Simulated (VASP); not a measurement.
Method: PBE GGA with D3 dispersion (zero damping), VASP's PBE PAW potentials (set 64) (plane waves; VASP).

A VASP calculation is set up with these files.

### INCAR
```
NSW = 60   # most ionic steps
IBRION = 2   # conjugate gradients
SIGMA = 0.1   # width (eV)
GGA = PE   # PBE
IVDW = 11   # D3, zero damping
ISIF = 3
ISMEAR = 1
LMAXMIX = 4   # l cut-off of mixed one-centre charges
ALGO = Normal   # blocked Davidson
EDIFF = 1E-6
LREAL = F   # projection in real space or not
LASPH = T   # aspherical one-centre terms
PREC = Accurate
NELM = 100   # most electronic steps
ENCUT = 520   # plane-wave cut-off (eV)
LCHARG = F
EDIFFG = -0.01   # ionic stop
SYSTEM = Sn
LWAVE = F
```

**POSCAR**
```
Sn
1
    0.0000000000     3.3069118771     3.3069118771
    3.3069118771     0.0000000000     3.3069118771
    3.3069118771     3.3069118771     0.0000000000
Sn
2
Direct
  0.0000000000   0.0000000000   0.0000000000
  0.2500000000   0.2500000000   0.2500000000
```

### KPOINTS
```
Automatic
0
Gamma
  9 9 9
0 0 0
```

POTCAR, in this order: Sn_d (PBE.64 set). Program: vasp_std.

Question: What will the output report for the number of irreducible k-points (NKPTS), largest plane-wave count, number of space-group operations, FFT grid (NGX, NGY, NGZ)?

Answer: 
```json
{
  "number of irreducible k-points (NKPTS)": "35",
  "largest_plane_wave_count": "1964",
  "number_of_space_group_operations": "48",
  "FFT grid (NGX, NGY, NGZ)": "36 × 36 × 36"
}
```

The compound is Sn in the diamond structure, grey tin, stable below 13 °C. It was relaxed first, which changed the volume by +6 %. The start is the result of an earlier pass.
